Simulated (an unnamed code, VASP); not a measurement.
# Cross-check of AlN between VASP and the unnamed code

One calculation is typed for both programs; each brings its own data sets. How far apart do they land? Of the first pair: The structure shown is the start of the unnamed-code relaxation below; VASP solves that cell, so the two are compared at the walk's first step.

Main program and level: unnamed code; plane waves, with VASP 6.6.1 beside it; LDA.

### 1. Set-up

It takes space group P6_3mc (No. 186, hexagonal). Conventional cell: a = 3.220 Å, b = 3.220 Å, c = 4.919 Å, α = 90.00°, β = 90.00°, γ = 120.00°. Al has 4 N at 1.88 to 1.95 Å nearest. Nearest to N lie 4 Al at 1.88 to 1.95 Å. Farther neighbours and most contacts between anions are not listed.

### 2. The unnamed code: relaxation, LDA

The unnamed code runs on its default PAW (the set named soft_2) files.

The two programs are compared at the cell with which this relaxation starts, whose forces are those of its first step.

Input file input.yaml:

```yaml
crystal:
  lattice:
    - [3.22, 0.0, 0.0]
    - [-1.61, 2.7886018002, 0.0]
    - [0.0, 0.0, 4.9189584665]
  atoms:
    - { symbol: Al, position: [0.3333333333, 0.6666666667, 0.0] }
    - { symbol: "N", position: [0.3333333333, 0.6666666667, 0.382] }
    - { symbol: Al, position: [0.6666666667, 0.3333333333, 0.5] }
    - { symbol: "N", position: [0.6666666667, 0.3333333333, 0.882] }
kpoints:
  mp_grid: { grid: [8, 8, 6] }
scf:
  occupations: { method: fixed }
  max_iter: 120
hamiltonian:
  xc: lda
output: {}
relax:
  f_tol: 0.01
  max_steps: 40
  cell: { fix: [a, b, angles] }
```

Launch:

```
> dft run input.yaml --threads 4 --pin off --max-ram 16384MiB --backend cpu --events-out ev --progress --plain --runs-dir out
```

Numbers of over 12 decimals in the logs are rounded to 6 here.

What it wrote:

```text
Engine: dft, aarch64-unknown-linux-gnu
Pseudopotentials: kind: paw
Pseudopotential: Al, paw, valence charge 3, recommended cutoff 420 eV (normal), Al.paw
Pseudopotential: N, paw, valence charge 5, recommended cutoff 420 eV (normal), N.paw
Functional definition: SPW92
  exchange = slater_x
  correlation = pw_c
Crystal: 4 atoms, lattice volume = 44.169 Å³
Basis set: ecut = 420 eV, 881 PW (Γ)
Bands: 12, of which v1, the nominal top of the filled ones, is band 8 counted from 1 (7 counted from 0)
Symmetry: 12 space group operations
Space group: P63mc (ITA 186), of the structure as read, at distance tolerance 3.5e-5 Å
k-points: 40 of 384 (time reversal used)
Non-local potential: Al, projectors of the file, l = 0: 2, l = 1: 2, l = 2: 1
Non-local potential: N, projectors of the file, l = 0: 2, l = 1: 2, l = 2: 1
PAW form: soft (Blöchl's): semilocal exchange-correlation on the pseudo side does not see the compensation charge
PAW frozen core: Al, regenerated for the run's functional, and the local potential with it (the file was generated under x = pbe(κ = 0.804, μ = 0.219515), c = pbe(β = 0.066725))
PAW frozen core: N, regenerated for the run's functional, and the local potential with it (the file was generated under x = pbe(κ = 0.804, μ = 0.219515), c = pbe(β = 0.066725))
PAW one-centre angular grid: Al, 110 points (default); XC on 64 Gauss nodes
PAW one-centre angular grid: N, 110 points (default); XC on 64 Gauss nodes
Initial density: superposition of atomic densities (neutral atoms: chi_scale 0, normalization atom), corrected by the library's trained network
Initial wavefunctions: pseudopotential atomic-orbital guess
Functional: x = slater, c = lda
SCF iter   1: F=—  HF=-1779.495422 eV  |F-HF|=—  |Δ(HF+E_count)|=         —  Δρ=9.04e-3  dr2=4.27e-2  ethr=1.77e-3  ⟨swp⟩=5.0  Hψ=2665  notcnv=0  defer=69
preconditioner: auto → none  [insulator: Δε(μ)=3.543 eV  Ē_g=12.442 eV  n_scr=8 (ndim 8)  ℏωp=22.3 eV  f_vac=0.000  ε∞_Penn≈4.2]
SCF iter   2: F=—  HF=-1779.485099 eV  |F-HF|=—  |Δ(HF+E_count)|=   1.03e-2  Δρ=5.25e-3  dr2=7.44e-3  ethr=2.67e-4  ⟨swp⟩=2.5  Hψ=1134  notcnv=0  defer=80
SCF iter   3: F=—  HF=-1779.482771 eV  |F-HF|=—  |Δ(HF+E_count)|=   2.33e-3  Δρ=1.46e-3  dr2=4.04e-4  ethr=4.65e-5  ⟨swp⟩=2.0  Hψ=801  notcnv=0  defer=80
SCF iter   4: F=—  HF=-1779.482583 eV  |F-HF|=—  |Δ(HF+E_count)|=   1.88e-4  Δρ=1.09e-4  dr2=2.18e-6  ethr=2.52e-6  ⟨swp⟩=2.6  Hψ=838  notcnv=0  defer=80
SCF iter   5: F=—  HF=-1779.482583 eV  |F-HF|=—  |Δ(HF+E_count)|=   1.87e-7  Δρ=7.56e-6  dr2=9.90e-9  ethr=1.36e-8  ⟨swp⟩=2.0  Hψ=800  notcnv=0  defer=1
SCF iter   6: F=-1779.482583 eV  HF=-1779.482583 eV  |F-HF|=8.19e-12  |Δ(HF+E_count)|=   1.95e-9  Δρ=5.00e-7  dr2=4.98e-11  ethr=6.18e-11  ⟨swp⟩=1.9  Hψ=1440  notcnv=0
SCF 1 converged in 6 iterations: F = -1779.482583 eV  dr2 = 4.98e-11
  greatest PAW one-centre occupation: 0.778 electrons in one spin orbital (limit 2), on the N atom at site 3 (counted from 0), in its partial waves of l = 0
relax step   1: F+E_penalty+E_count = -1779.48258263 eV  Δ(F+E_penalty+E_count) = +0.000e0 eV  max|allowed force component| = 4.291e-1 eV/Å  Δτ_max = 0.0000 Å  P = -14.042 GPa  Ω = 44.169 Å³  fix = [a, b, alpha, beta, gamma]  reactions: a -19.568, b -19.568 GPa  (6 SCF iters, dr2 threshold 1.00e-7 eV, accepted)
[...]
relax step   5: F+E_penalty+E_count = -1779.52365764 eV  Δ(F+E_penalty+E_count) = +8.619e-5 eV  max|allowed force component| = 1.224e-3 eV/Å  Δτ_max = 0.0001 Å  P = -11.067 GPa  Ω = 43.075 Å³  energy of the carried Pulay correction = +4.264e-3 eV  fix = [a, b, alpha, beta, gamma]  reactions: a -16.606, b -16.606 GPa  (3 SCF iters, dr2 threshold 2.33e-7 eV, accepted)
[...]
relax step   6: F+E_penalty+E_count = -1779.52022149 eV  Δ(F+E_penalty+E_count) = +3.436e-3 eV  max|allowed force component| = 1.029e-3 eV/Å  Δτ_max = 0.0000 Å  P = -11.206 GPa  Ω = 43.075 Å³  fix = [a, b, alpha, beta, gamma]  reactions: a -16.691, b -16.691 GPa  stress off target by 2.37e-1 GPa on what of the cell is left free  SCF on the basis re-selected at this cell (its energy is not comparable with the rows above)  (5 SCF iters)
[...]
relax step   7: F+E_penalty+E_count = -1779.52043100 eV  Δ(F+E_penalty+E_count) = -2.095e-4 eV  max|allowed force component| = 2.023e-4 eV/Å  Δτ_max = 0.0008 Å  P = -11.060 GPa  Ω = 43.031 Å³  energy of the carried Pulay correction = +1.751e-4 eV  fix = [a, b, alpha, beta, gamma]  reactions: a -16.591, b -16.591 GPa  (4 SCF iters, dr2 threshold 1.40e-7 eV, accepted)
[...]
relax step   8: F+E_penalty+E_count = -1779.52023458 eV  Δ(F+E_penalty+E_count) = +1.964e-4 eV  max|allowed force component| = 1.713e-4 eV/Å  Δτ_max = 0.0000 Å  P = -11.064 GPa  Ω = 43.031 Å³  fix = [a, b, alpha, beta, gamma]  reactions: a -16.592, b -16.592 GPa  stress off target by 9.69e-3 GPa on what of the cell is left free  SCF on the basis re-selected at this cell (its energy is not comparable with the rows above)  (4 SCF iters)
basis re-selected at this cell: Δ(F+E_penalty+E_count) = +1.964e-4 eV, ΔP = -0.004 GPa vs the last step (what re-selecting the basis moved, of the pressure what is left beyond the Pulay correction that the steps carried, after the strain that the cell walked since its last selection, with what the two solves' SCF thresholds leave and, on support functions, any second-order correction that the steps lacked; it is no m [...]
SCF converged after 4 iterations
Free energy (F): -1779.520235 eV
Harris-Foulkes:  -1779.520235 eV  (|F-HF|=2.05e-12)
Internal energy: -1779.520235 eV  (E = F + TS)
E sigma→0 (E₀):  -1779.520235 eV
Fermi energy:    6.956325 eV
--- Per-component energies (eV) ---
  E_band       = 22.809066
  E_kinetic    = 314.758534
  E_local      = -455.072478  (includes V_loc(G=0)·N_el)
  E_nonlocal   = 113.997197
  E_hartree    = 155.888726
  E_xc         = -200.243133
  E_vxc        = -214.016199  (∫ρ·V_xc dr)
  E_paw        = -1123.300776  (= ΣΔE_a)
  E_vpaw       = -48.635628  (= ΣTr[D̂ρ^β])
  E_aug_tail   = 0.000186  (compensation charges beyond the density's cutoff)
  E_ewald      = -585.820011
  E_core_change = 0.271521  (= ΣΔE_core)
  E_smearing   = -0.000000  (= −TS)
  E_closure    = -0.000000  (closes the sum)
  Σ components = -1779.520235   (vs F -1779.520235, Δ=0.00e0)
--- Forces (eV/Å), atoms counted from 1 ---
  atom   1  Al    -0.00000000    -0.00000000    -0.00017017
  atom   2  N     -0.00000000     0.00000000     0.00017237
  atom   3  Al    -0.00000000     0.00000000    -0.00017017
  atom   4  N      0.00000000    -0.00000000     0.00017237
  max |Σ_I F_I| component: 4.39e-6 eV/Å
--- Stress (GPa, compression-positive) ---
      -16.591706       0.000000       0.000000
        0.000000     -16.591706       0.000000
        0.000000       0.000000      -0.009686
  P = ⅓ Tr σ = -11.0644 GPa (-110.644 kbar)
--- Relaxed structure (6 steps of the walk, 6 accepted, 2 SCFs on fresh bases) ---
  F+E_penalty+E_count = -1779.52023458 eV   max|allowed force component| = 1.713e-4 eV/Å   (the final SCF, on the basis selected at the relaxed cell)
  cell:  # Å, volume = 43.0310 Å³
    - [3.220000, 0, 0.0]
    - [-1.610000, 2.788602, 0.0]
    - [0.0, 0.0, 4.792247]
  atoms:
    - { symbol: Al, position: [0.333333, 0.666667, -0.00708049] }
    - { symbol: N, position: [0.333333, 0.666667, 0.389080] }
    - { symbol: Al, position: [0.666667, 0.333333, 0.492920] }
    - { symbol: N, position: [0.666667, 0.333333, 0.889080] }
```

Elapsed: 3.5 s, on 4 threads of Arm Neoverse V2, shared host; peak memory 0.31 GiB.

### 3. VASP: single point, LDA, start cell, pair 1

The same cell, functional (in two slightly different forms) and mesh now go to VASP, with its own data sets.

Lines of VASP's logs that name or quote its potential files are left out.

Input file INCAR:

```
SYSTEM = AlN
PREC = Accurate
ENCUT = 520
EDIFF = 1E-06
NELM = 120
ISMEAR = 0
SIGMA = 0.01
LREAL = .FALSE.
ALGO = Normal
GGA = CA
NBANDS = 14
LORBIT = 11
LWAVE = .FALSE.
LCHARG = .FALSE.
ISIF = 2
LASPH = .TRUE.
GGA_COMPAT = .FALSE.
EFERMI = MIDGAP
```

Input file POSCAR:

```
AlN
1.0
    3.2200000000      0.0000000000      0.0000000000
   -1.6100000000      2.7886020000      0.0000000000
    0.0000000000      0.0000000000      4.9189580000
Al N
2 2
Direct
    0.3333333333      0.6666666667      0.0000000000
    0.6666666667      0.3333333333      0.5000000000
    0.3333333333      0.6666666667      0.3820000089
    0.6666666667      0.3333333333      0.8820000089
```

Input file KPOINTS:

```
Automatic mesh
0
Gamma
8 8 6
0 0 0
```

PAW data sets: Al and N (LDA family, release 64).

Launch:

```
> mpirun -np 1 vasp_std
```

What it wrote:

```text
[banner, memory and clock lines left out]
running    1 mpi-ranks, on    1 nodes
 distrk:  each k-point on    1 cores,    1 groups
 distr:  one band on    1 cores,    1 groups

 POSCAR found type information on POSCAR AlN
 POSCAR found :  2 types and       4 ions
 LDA part: xc-table for (Slater(with rela. corr.)+CA(PZ))
 , standard interpolation
 POSCAR, INCAR and KPOINTS ok, starting setup
 FFT: planning ... GRIDC
 FFT: planning ... GRID_SOFT
 FFT: planning ... GRID
 WAVECAR not read
 entering main loop
       N       E                     dE             d eps       ncg     rms          rms(c)
DAV:   1     0.407895640459E+02    0.40790E+02   -0.72523E+03  1120   0.101E+03
DAV:   2    -0.338258506886E+02   -0.74615E+02   -0.68766E+02  1586   0.188E+02
DAV:   3    -0.374475727608E+02   -0.36217E+01   -0.36066E+01  1528   0.428E+01
DAV:   4    -0.374702013182E+02   -0.22629E-01   -0.22626E-01  1246   0.415E+00
DAV:   5    -0.374704359766E+02   -0.23466E-03   -0.23464E-03  1504   0.415E-01    0.119E+01
DAV:   6    -0.327284404691E+02    0.47420E+01   -0.14326E+01  1294   0.270E+01    0.428E+00
DAV:   7    -0.326820826358E+02    0.46358E-01   -0.57211E-01  1282   0.514E+00    0.272E+00
DAV:   8    -0.326248829572E+02    0.57200E-01   -0.92382E-02  1318   0.274E+00    0.400E-01
DAV:   9    -0.326205604384E+02    0.43225E-02   -0.12106E-02  1504   0.777E-01    0.232E-01
DAV:  10    -0.326207734994E+02   -0.21306E-03   -0.10955E-03  1198   0.221E-01    0.123E-01
DAV:  11    -0.326207029452E+02    0.70554E-04   -0.16157E-04  1396   0.100E-01    0.201E-02
DAV:  12    -0.326207029805E+02   -0.35285E-07   -0.44077E-06  1402   0.161E-02
   1 F= -.32620703E+02 E0= -.32620703E+02  d E =0.000000E+00
```

(Continued in part 2 of 2.)

[Lines on the potential files, build, host, timing and source positions are cut from VASP's logs without a mark.]

[Logs are printed without paths, hosts, clocks, repeated set-up lines and the standing remarks that a program may print on its own settings, such as how far it seeks lower states.]

[Hosts, paths, dates, database ids (printed as entryN), source tags and the programs' standing remarks are cut or masked in the printed files.]

[VASP runs that did not converge can be left out without a line of their own.]
